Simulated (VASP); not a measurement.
Data:

```xyz
3
Lattice="1.8695 -3.2381 0.0000 1.8695 3.2381 0.0000 0.0000 0.0000 6.1465" Properties=species:S:1:pos:R:3 pbc="T T T"
Zr     0.0000     0.0000     0.0250
Se     1.8695     1.0794     1.5835
Se     1.8695    -1.0794     4.5630
```

Level of theory: PBEsol GGA, VASP's PBE PAW potentials (set 64) (plane waves; VASP). Numerical set-up: 480 eV cut-off, 6×6×4 Γ-centred mesh, Gaussian smearing of 0.050 eV, potentials Zr_sv Se.

Without a dispersion term in the relaxation, distances and binding between the weakly bound layers, chains or molecules are unreliable, and so is what depends on them.

Question: Predict the energy per atom (σ→0), largest force, band gap (on the k-mesh) with the smallest direct gap where there is one.

Answer: 
```yaml
band gap (on the k-mesh): 0.11 eV
smallest direct gap (on the k-mesh): 1.00 eV
energy per atom (σ→0): -6.929 eV/atom
largest_force: 0.321 eV/Å
```

Total energies compare only between runs with the same potentials, cut-off and functional.

The compound is ZrSe2 in the 1T layered structure. This cell was strained or had an atom moved on purpose.
